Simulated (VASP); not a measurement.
**CaSb with PBEsol + D3: from relaxation to properties**

What structure does CaSb take at this level, and what are its properties? The steps: relaxing cell and atoms (PBEsol + D3), second relaxation, density, ELF and potential (PBEsol + D3), bands along the symmetry lines (PBEsol + D3), total and projected DOS (PBEsol + D3), bands along the symmetry lines (HSE06), band structure (PBEsol + D3 + SOC) and band structure (PBEsol + D3) with a changed input. The cell is invented: it takes the structure of a Materials Project entry for MgSb (space group 166 there), with some of its atoms replaced by other elements, volume scaled by an estimate. It may not be a known or stable phase.

Main program and level: VASP 6.6.1; PBEsol with D3; plane waves and PAW (Sb, Ca_sv), in the first sound run; inputs show where later runs differ.

### 1. The structure

Before any relaxation, the start is as follows. Symmetry: R3m, No. 160, trigonal system. That holds within 0.01 Å; VASP, at its tighter tolerance, finds 2 operations. The conventional cell has a = 4.049 Å, b = 4.049 Å, c = 12.715 Å, α = 90.00°, β = 90.00°, γ = 120.00°. Sb has 6 Ca at 3.14 to 3.17 Å nearest. Nearest to Ca lie 6 Sb at 3.14 to 3.17 Å. It derives from MgSb. It takes the structure of a Materials Project entry for MgSb (space group 166 there), with some of its atoms replaced by other elements, volume scaled by an estimate. Farther neighbours are not listed. That group holds within 0.01 Å; judged at 0.001 Å it is Cm (No. 8).

Structure file:

```xyz
2
Lattice="2.0247 1.1689 4.2384 -2.0247 1.1689 4.2384 0.0000 -2.3379 4.2384" Properties=species:S:1:pos:R:3 pbc="T T T"
Sb    0.0058   -0.0087    6.3566
Ca    0.0022   -0.0108   -0.0183
```

### 2. Relaxing cell and atoms (PBEsol + D3)

The start need not lie at this functional's minimum. ISIF = 3 frees volume, shape and positions, and EDIFFG sets the threshold on forces and stress at which the search stops. PBEsol restores the gradient expansion of exchange and is tuned for the cells of solids. A dispersion term adds the long-range attraction that semilocal functionals lack. D3 makes the C6 coefficients depend on coordination; zero damping switches the term off at short range.

INCAR

```
SYSTEM = CaSb
PREC = Accurate
ENCUT = 400
EDIFF = 1E-06
NELM = 100
ISMEAR = -1
SIGMA = 0.05
LREAL = .FALSE.
ALGO = Normal
GGA = PS
IVDW = 11
LORBIT = 11
LWAVE = .FALSE.
LCHARG = .FALSE.
IBRION = 2
NSW = 60
ISIF = 3
EDIFFG = -0.01
```

POSCAR

```
CaSb
1.0
    2.0246630000      1.1689400000      4.2383800000
   -2.0246630000      1.1689400000      4.2383800000
    0.0000000000     -2.3378790000      4.2383800000
Sb Ca
1 1
Direct
    0.5001110000      0.4972530000      0.5024110000
   -0.0024330000     -0.0035270000      0.0016400000
```

KPOINTS

```
Automatic mesh
0
Gamma
7 7 7
0 0 0
```

Potentials, in the order of the species: Sb and Ca_sv (PBE family, release 64).

On the command line:

```console
$ mpirun -np 1 vasp_std
```

Output:

```text
[banner, memory and clock lines left out]
running    1 mpi-ranks, on    1 nodes
 distrk:  each k-point on    1 cores,    1 groups
 distr:  one band on    1 cores,    1 groups

 POSCAR found type information on POSCAR SbCa
 POSCAR found :  2 types and       2 ions
|                                                                             |
|               ----> ADVICE to this user running VASP <----                  |
|                                                                             |
|     You enforced a specific xc type in the INCAR file but a different       |
|     [... a line on the potential file left out ...]
|     I HOPE YOU KNOW WHAT YOU ARE DOING!                                     |
|                                                                             |

 LDA part: xc-table for (Slater+PW92), standard interpolation
 POSCAR, INCAR and KPOINTS ok, starting setup
 FFT: planning ... GRIDC
 FFT: planning ... GRID_SOFT
 FFT: planning ... GRID
 WAVECAR not read
 entering main loop
       N       E                     dE             d eps       ncg     rms          rms(c)
DAV:   1     0.770321765721E+02    0.77032E+02   -0.56965E+03  2200   0.952E+02
DAV:   2    -0.509577528539E+01   -0.82128E+02   -0.80210E+02  2392   0.246E+02
DAV:   3    -0.800493549979E+01   -0.29092E+01   -0.28522E+01  3074   0.454E+01
DAV:   4    -0.823124600608E+01   -0.22631E+00   -0.22577E+00  3829   0.105E+01
DAV:   5    -0.823414217963E+01   -0.28962E-02   -0.28955E-02  2906   0.116E+00    0.379E+00
DAV:   6    -0.820166919738E+01    0.32473E-01   -0.25247E-02  2947   0.185E+00    0.231E+00
DAV:   7    -0.818856447925E+01    0.13105E-01   -0.42723E-02  2566   0.245E+00    0.127E-01
DAV:   8    -0.818831447574E+01    0.25000E-03   -0.38675E-03  3349   0.585E-01    0.582E-02
DAV:   9    -0.818836827315E+01   -0.53797E-04   -0.26241E-04  3060   0.163E-01    0.241E-02
DAV:  10    -0.818838330580E+01   -0.15033E-04   -0.24813E-05  2876   0.502E-02    0.711E-03
DAV:  11    -0.818838240395E+01    0.90185E-06   -0.30981E-06  2725   0.169E-02
   1 F= -.86107733E+01 E0= -.86053986E+01  d E =-.861077E+01
 curvature:   0.00 expect dE= 0.000E+00 dE for cont linesearch  0.000E+00
 trial: gam= 0.00000 g(F)=  0.831E-03 g(S)=  0.128E-01 ort = 0.000E+00 (trialstep = 0.100E+01)
 search vector abs. value=  0.136E-01
 bond charge predicted
       N       E                     dE             d eps       ncg     rms          rms(c)
DAV:   1    -0.823856379695E+01   -0.50180E-01   -0.18066E+00  2290   0.153E+01    0.129E+00
DAV:   2    -0.820233446344E+01    0.36229E-01   -0.12236E-01  2678   0.412E+00    0.744E-01
DAV:   3    -0.818900631367E+01    0.13328E-01   -0.85232E-02  4075   0.283E+00    0.296E-01
DAV:   4    -0.818838737816E+01    0.61894E-03   -0.39584E-03  2693   0.841E-01    0.139E-01
DAV:   5    -0.818875087834E+01   -0.36350E-03   -0.98078E-04  2944   0.319E-01    0.405E-02
DAV:   6    -0.818879360322E+01   -0.42725E-04   -0.63802E-05  3838   0.602E-02    0.262E-02
DAV:   7    -0.818881436859E+01   -0.20765E-04   -0.26855E-05  4234   0.273E-02    0.579E-03
DAV:   8    -0.818881432164E+01    0.46943E-07   -0.80461E-07  1830   0.103E-02
   2 F= -.86200662E+01 E0= -.86148332E+01  d E =-.929290E-02
[...]
3 F= -.86212636E+01 E0= -.86160918E+01  d E =-.104903E-01
[...]
4 F= -.86239602E+01 E0= -.86187849E+01  d E =-.269661E-02
[...]
5 F= -.86240715E+01 E0= -.86188951E+01  d E =-.280794E-02
[...]
6 F= -.86240706E+01 E0= -.86188940E+01  d E =-.280705E-02
 curvature:  -0.87 expect dE=-0.282E-04 dE for cont linesearch -0.912E-06
 ZBRENT: bracketing found
 ZBRENT: accuracy reached
 trial: gam= 0.04068 g(F)=  0.210E-04 g(S)=  0.113E-04 ort =-0.738E-04 (trialstep = 0.115E+01)
 search vector abs. value=  0.350E-04
 bond charge predicted
       N       E                     dE             d eps       ncg     rms          rms(c)
DAV:   1    -0.819205270986E+01    0.22206E-03   -0.45795E-03  2218   0.771E-01    0.527E-02
DAV:   2    -0.819199831680E+01    0.54393E-04   -0.20674E-04  2511   0.184E-01    0.289E-02
DAV:   3    -0.819197796207E+01    0.20355E-04   -0.11430E-04  4013   0.102E-01    0.105E-02
DAV:   4    -0.819197797046E+01   -0.83935E-08   -0.48024E-06  2734   0.287E-02
   7 F= -.86240903E+01 E0= -.86189184E+01  d E =-.196662E-04
 trial-energy change:   -0.000020  1 .order   -0.000022   -0.000034   -0.000010
 step:   1.6689(harm=  1.6689)  dis= 0.00100  next Energy=    -8.624095 (dE=-0.245E-04)
 reached required accuracy - stopping structural energy minimisation
```

It took 2.3 min on 1 MPI rank of Intel Xeon Platinum 8375C at 2.90GHz (Ice Lake), shared host; peak memory 0.23 GiB.

The logs omit lines about the potential files and the build; timing stands in the text.

OUTCAR, selected parts (step 2):

```text
ion  position               nearest neighbor table
   1  0.500  0.497  0.502-   2 3.14   2 3.14   2 3.15   2 3.16   2 3.17   2 3.17
   2  0.998  0.996  0.002-   1 3.14   1 3.14   1 3.15   1 3.16   1 3.17   1 3.17

  LATTYP: Found a trigonal (rhomboedric) cell.
 ALAT       =     4.8404076287
 COS(alpha) =     0.6500777043

 Subroutine GETGRP returns: Found  2 space group operations
 (whereof  1 operations were pure point group operations)

The static configuration has the point symmetry C_1 .
 The point group associated with its full space group is C_1h.

 Found    100 irreducible k-points:

   k-points           NKPTS =    100   k-points in BZ     NKDIM =    100   number of bands    NBANDS=     11

   dimension x,y,z NGX =    32 NGY =   32 NGZ =   32
   dimension x,y,z NGXF=    64 NGYF=   64 NGZF=   64

   ENCUT  =  400.0 eV  29.40 Ry    5.42 a.u.   7.89  7.89  7.89*2*pi/ulx,y,z

   NELECT =      15.0000    total number of electrons

 k-points in reciprocal lattice and weights: Automatic mesh
   0.00000000  0.00000000  0.00000000       0.003
   0.14285714 -0.00000000  0.00000000       0.006
  -0.00000000  0.14285714  0.00000000       0.012
   0.28571429 -0.00000000  0.00000000       0.006
  -0.00000000  0.28571429  0.00000000       0.012
   0.42857143  0.00000000  0.00000000       0.006
   0.00000000  0.42857143  0.00000000       0.012
   0.14285714  0.14285714  0.00000000       0.012
   0.00000000  0.14285714  0.14285714       0.006
[...]
-0.42857143  0.42857143  0.42857143       0.006
   0.42857143 -0.42857143  0.42857143       0.012

 Edisp (eV)   -0.43180

 average (electrostatic) potential at core
       1 -86.8168       2 -44.4657

 E-fermi :   4.8655

 k-point     1 :       0.0000    0.0000    0.0000
  band No.  band energies     occupation
    ...
      2     -16.8142      2.00000
      3     -16.7835      2.00000
      4     -16.7835      2.00000
      5      -4.9999      2.00000
      6       4.1242      2.00000
      7       5.5855      0.00000
      8       6.8339      0.00000
      9       6.8344      0.00000
     10       7.7951      0.00000
     11       7.7957      0.00000

 k-point     2 :       0.1429   -0.0000    0.0000
  band No.  band energies     occupation
    ...
      2     -16.8121      2.00000
      3     -16.8063      2.00000
      4     -16.7880      2.00000
      5      -4.7686      2.00000
      6       3.8440      2.00000
      7       5.1156      0.01336
      8       6.0140      0.00000
      9       6.0525      0.00000
     10       7.6422      0.00000
     11       8.0423      0.00000

 k-point     3 :      -0.0000    0.1429    0.0000
  band No.  band energies     occupation
    ...
      2     -16.8121      2.00000
      3     -16.8062      2.00000
      4     -16.7880      2.00000
      5      -4.7686      2.00000
      6       3.8441      2.00000
      7       5.1152      0.01348
      8       6.0140      0.00000
      9       6.0530      0.00000
     10       7.6421      0.00000
     11       8.0427      0.00000

 Edisp (eV)   -0.43211

  Total      -0.00117    -0.00079    -0.00166    -0.00034    -0.00012    -0.00020
  in kB      -0.03234    -0.02164    -0.04572    -0.00926    -0.00319    -0.00552
  external pressure =       -0.03 kB  Pullay stress =        0.00 kB

  energy-cutoff  :      400.00
  volume of cell :       58.17
      direct lattice vectors                 reciprocal lattice vectors
     1.976916904  1.141373780  4.296150959     0.252910856  0.146018158  0.077593865
    -1.977134946  1.141493906  4.296216652    -0.252899406  0.146002792  0.077585112
    -0.000004989 -2.282995463  4.296216648    -0.000007583 -0.292018717  0.077585146

 POSITION                                       TOTAL-FORCE (eV/Angst)
 -----------------------------------------------------------------------------------
      0.00406     -0.00943      6.43397        -0.001590     -0.000918      0.006527
      0.00342      2.27317      8.58316         0.001590      0.000918     -0.006527
 -----------------------------------------------------------------------------------
    total drift:                               -0.007734      0.013449      0.000006

  FREE ENERGIE OF THE ION-ELECTRON SYSTEM (eV)
  ---------------------------------------------------
  free  energy   TOTEN  =        -8.6240903027 eV

  energy  without entropy=       -8.6137464785  energy(sigma->0) =       -8.61891839

 reached required accuracy - stopping structural energy minimisation

 total charge
# of ion       s       p       d       tot
------------------------------------------
    1        1.158   1.317   0.011   2.486
    2        2.046   5.849   0.278   8.173
--------------------------------------------------
tot          3.204   7.166   0.289  10.659

[... 3 further parts left out ...]
```

CONTCAR:

```
CaSb
   1.00000000000000
     1.9769169039840588    1.1413737795593046    4.2961509588509523
    -1.9771349463327468    1.1414939060205722    4.2962166517770983
    -0.0000049886126030   -2.2829954626561149    4.2962166481497919
  Sb              Ca
     1     1
Direct
     0.4988865587707157    0.4967764425767130    0.5019344425786066
     0.9987914412292778    0.9969495574232893    0.0021165574213974
```

This run has no spin polarisation. Its electron count is odd, so without a moment it is a metal by construction. The k-mesh is coarse for a metal. The PAW data sets were made with PBE, which is usual practice but a small mismatch for other functionals. The run keeps the 2 symmetry operations of its start, so it cannot find a distortion of lower symmetry.

Step by step:

```tsv
step	energy less that of the first step (eV)	largest force (eV/Å)	pressure (GPa)	volume (Å³)
1	0.0000	0.0928	-0.92	60.19
2	-0.0093	0.0493	-0.07	58.70
3	-0.0105	0.0267	0.37	58.01
4	-0.0132	0.0073	0.05	58.18
5	-0.0133	0.0139	-0.02	58.22
6	-0.0133	0.0148	-0.03	58.22
7	-0.0133	0.0068	0.00	58.17
```

```tsv
cell as run	before	after	change
a (Å)	4.840	4.865	+0.5 %
b (Å)	4.840	4.865	+0.5 %
c (Å)	4.840	4.865	+0.5 %
α (°)	49.45	47.96	-3.0 %
β (°)	49.45	47.95	-3.0 %
γ (°)	49.45	47.95	-3.0 %
volume (Å³/atom)	30.09	29.09	-3.3 %
```

Final coordinates:

```xyz
2
Lattice="1.9769 1.1414 4.2962 -1.9771 1.1415 4.2962 0.0000 -2.2830 4.2962" Properties=species:S:1:pos:R:3 pbc="T T T"
Sb    0.0041   -0.0094    6.4340
Ca    0.0036   -0.0097   -0.0092
```

Numbers from this step:

| Quantity | Value |
| --- | --- |
| electrons | 15 |
| bands | 11 |
| irreducible k-points | 100 |
| symmetry operations | 2 |
| free energy (TOTEN) | -8.624 eV |
| energy at zero smearing | -8.619 eV |
| Fermi energy | 4.865 eV |
| pressure | -0.003323 GPa |
| metallic, judged on the points sampled | yes |
| SCF cycles over all ionic steps | 46 |

It ends with a largest force of 0.007 eV/Å and a pressure of 0.00 GPa.

### 3. Second relaxation

A relaxation keeps the plane waves of the cell it began with, so it is repeated from the new cell, on a basis made for it.

INCAR is that of step 2.

POSCAR

```
CaSb
1.0
    1.9770779000      1.1414664600      4.2961947500
   -1.9770779000      1.1414664600      4.2961947500
    0.0000000000     -2.2829329200      4.2961947500
Sb Ca
1 1
Direct
    0.0000000000      0.0000000000      0.0000000000
    0.5000000000      0.5000000000      0.5000000000
```

KPOINTS is that of step 2.

The cell reached was symmetrised within 0.01 Å before this step, which raises the operations from 2 to 12, which the run then keeps.

On the command line:

```console
$ mpirun -np 1 vasp_std
```

Output:

```text
[banner, memory and clock lines left out]
running    1 mpi-ranks, on    1 nodes
 distrk:  each k-point on    1 cores,    1 groups
 distr:  one band on    1 cores,    1 groups

 POSCAR found type information on POSCAR SbCa
 POSCAR found :  2 types and       2 ions
 [... a notice as in an earlier step ...]

 LDA part: xc-table for (Slater+PW92), standard interpolation
 POSCAR, INCAR and KPOINTS ok, starting setup
 FFT: planning ... GRIDC
 FFT: planning ... GRID_SOFT
 FFT: planning ... GRID
 WAVECAR not read
 entering main loop
       N       E                     dE             d eps       ncg     rms          rms(c)
DAV:   1     0.796223881043E+02    0.79622E+02   -0.60525E+03   968   0.921E+02
DAV:   2    -0.357718787454E+01   -0.83200E+02   -0.81355E+02  1049   0.264E+02
DAV:   3    -0.815589281317E+01   -0.45787E+01   -0.45127E+01  1856   0.504E+01
DAV:   4    -0.824012158230E+01   -0.84229E-01   -0.83684E-01  1245   0.682E+00
DAV:   5    -0.824364112526E+01   -0.35195E-02   -0.35185E-02  1528   0.114E+00    0.382E+00
DAV:   6    -0.820698809415E+01    0.36653E-01   -0.25988E-02  1350   0.189E+00    0.233E+00
DAV:   7    -0.819188502639E+01    0.15103E-01   -0.42351E-02  1159   0.247E+00    0.129E-01
DAV:   8    -0.819155056621E+01    0.33446E-03   -0.37614E-03  1376   0.594E-01    0.550E-02
DAV:   9    -0.819162102730E+01   -0.70461E-04   -0.32181E-04  1396   0.156E-01    0.196E-02
DAV:  10    -0.819163185781E+01   -0.10831E-04   -0.22824E-05  1319   0.489E-02    0.598E-03
DAV:  11    -0.819163101433E+01    0.84348E-06   -0.30404E-06  1194   0.176E-02
   1 F= -.86237365E+01 E0= -.86185645E+01  d E =-.862374E+01
 curvature:   0.00 expect dE= 0.000E+00 dE for cont linesearch  0.000E+00
 trial: gam= 0.00000 g(F)=  0.154E-58 g(S)=  0.526E-06 ort = 0.000E+00 (trialstep = 0.100E+01)
 search vector abs. value=  0.526E-06
 reached required accuracy - stopping structural energy minimisation
```

It took 16 s on 1 MPI rank; peak memory 0.19 GiB.

From OUTCAR (step 3):

```text
  LATTYP: Found a trigonal (rhomboedric) cell.
 ALAT       =     4.8650870529
 COS(alpha) =     0.6697093128

 Subroutine GETGRP returns: Found 12 space group operations
 (whereof 12 operations were pure point group operations)

The static configuration has the point symmetry D_3d.

 Found     44 irreducible k-points:

   k-points           NKPTS =     44   k-points in BZ     NKDIM =     44   number of bands    NBANDS=     11

   ENCUT  =  400.0 eV  29.40 Ry    5.42 a.u.   7.93  7.93  7.93*2*pi/ulx,y,z

   NELECT =      15.0000    total number of electrons

 E-fermi :   4.8652

 k-point     1 :       0.0000    0.0000    0.0000
  band No.  band energies     occupation
    ...
      2     -16.8140      2.00000
      3     -16.7828      2.00000
      4     -16.7828      2.00000
      5      -5.0005      2.00000
      6       4.1237      2.00000
      7       5.5854      0.00000
      8       6.8336      0.00000
      9       6.8336      0.00000
     10       7.7958      0.00000
     11       7.7958      0.00000

 k-point     2 :       0.1429    0.0000    0.0000
  band No.  band energies     occupation
    ...
      2     -16.8119      2.00000
      3     -16.8056      2.00000
      4     -16.7873      2.00000
      5      -4.7692      2.00000
      6       3.8435      2.00000
      7       5.1148      0.01347
      8       6.0138      0.00000
      9       6.0524      0.00000
     10       7.6423      0.00000
     11       8.0429      0.00000

 Edisp (eV)   -0.43211

  Total       0.00041     0.00041    -0.00463     0.00000     0.00000    -0.00000
  in kB       0.01118     0.01118    -0.12761     0.00000     0.00000    -0.00000
  external pressure =       -0.04 kB  Pullay stress =        0.00 kB

  energy-cutoff  :      400.00
  volume of cell :       58.17
      direct lattice vectors                 reciprocal lattice vectors
     1.977077900  1.141466460  4.296194750     0.252898482  0.146011006  0.077588041
    -1.977077900  1.141466460  4.296194750    -0.252898482  0.146011006  0.077588041
     0.000000000 -2.282932920  4.296194750     0.000000000 -0.292022013  0.077588041

 POSITION                                       TOTAL-FORCE (eV/Angst)
 -----------------------------------------------------------------------------------
      0.00000      0.00000      0.00000         0.000000     -0.000000      0.000000
      0.00000      0.00000      6.44429         0.000000      0.000000     -0.000000
 -----------------------------------------------------------------------------------
    total drift:                               -0.000000      0.000000      0.000000

  FREE ENERGIE OF THE ION-ELECTRON SYSTEM (eV)
  ---------------------------------------------------
  free  energy   TOTEN  =        -8.6237365231 eV

  energy  without entropy=       -8.6133925611  energy(sigma->0) =       -8.61856454

[... 3 parts as in an earlier step ...]

[... 7 further parts left out ...]
```

CONTCAR:

```
CaSb
   1.00000000000000
     1.9770779000000001    1.1414664600000000    4.2961947499999997
    -1.9770779000000001    1.1414664600000000    4.2961947499999997
     0.0000000000000000   -2.2829329199999999    4.2961947499999997
  Sb              Ca
     1     1
Direct
     0.0000000000000000    0.0000000000000000    0.0000000000000000
     0.5000000000000000    0.5000000000000000    0.5000000000000000
```

The run keeps the 12 symmetry operations of its start, so it cannot find a distortion of lower symmetry.

Little changed from the start: no atom moved by 0.005 Å and no cell edge by 0.1 %.

Numbers from this step:

| Quantity | Value |
| --- | --- |
| irreducible k-points | 44 |
| symmetry operations | 12 |
| pressure | -0.003508 GPa |
| SCF cycles over all ionic steps | 11 |

It ends with forces that vanish by symmetry and a pressure of 0.00 GPa. The volume moved by under 0.01 %: the run met its threshold at the first step.

(Part 1 of 3 ends here.)

[Lines on the potential files, build, host, timing and source positions are cut from VASP's logs without a mark.]

[Logs are printed without paths, hosts, clocks, repeated set-up lines and the standing remarks that a program may print on its own settings, such as how far it seeks lower states.]

[Hosts, paths, dates, database ids (printed as entryN), source tags and the programs' standing remarks are cut or masked in the printed files.]

[A measured line is paired with the nearest computed mode of its activity, which favours agreement.]

[In band tables of VASP the shares of atoms and orbitals are scaled to a sum of 1 inside the atoms' spheres.]
